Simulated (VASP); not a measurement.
Given:

```yaml
crystal:
  lattice:
    - [2.67544, 1.54467, 4.74148]
    - [-2.67544, 1.54467, 4.74148]
    - [0.00000, -3.08934, 4.74148]
  atoms:
    - { symbol: Zn, position: [0.29011, 0.28871, 0.28150] }
    - { symbol: Zn, position: [0.79339, 0.77685, 0.76541] }
    - { symbol: Sn, position: [0.99910, 0.99986, 0.00092] }
    - { symbol: Sn, position: [0.50228, 0.49867, 0.50622] }
    - { symbol: O, position: [0.88480, 0.21348, 0.60506] }
    - { symbol: O, position: [0.60495, 0.89674, 0.21843] }
    - { symbol: O, position: [0.20479, 0.61729, 0.89901] }
    - { symbol: O, position: [0.11754, 0.70335, 0.38985] }
    - { symbol: O, position: [0.70667, 0.39482, 0.10904] }
    - { symbol: O, position: [0.39356, 0.10741, 0.72173] }
```

Level of theory: PBE GGA, VASP's PBE PAW potentials (set 64) (plane waves; VASP). Settings: 400 eV cut-off, 3×3×3 Γ-centred mesh, Gaussian smearing of 0.010 eV, potentials Zn Sn_d O.

At this cut-off the stress carries a Pulay error, which pulls relaxed volumes low.

Q: Give the stress tensor in GPa (positive for a compressed cell).

A: 
```
-3.59   0.25   0.24
 0.25  -6.02  -0.67
 0.24  -0.67  -4.75
```
The pressure is its mean diagonal, -4.79 GPa.

The structure comes from a computed database's ZnSnO3 entry; how it stands against other phases isn't given here. The cell was not relaxed at this level, atoms are displaced from their ideal sites. The k-mesh is coarse (spacing up to 0.48 per Å, 2π included), so the numbers may not be converged in it.
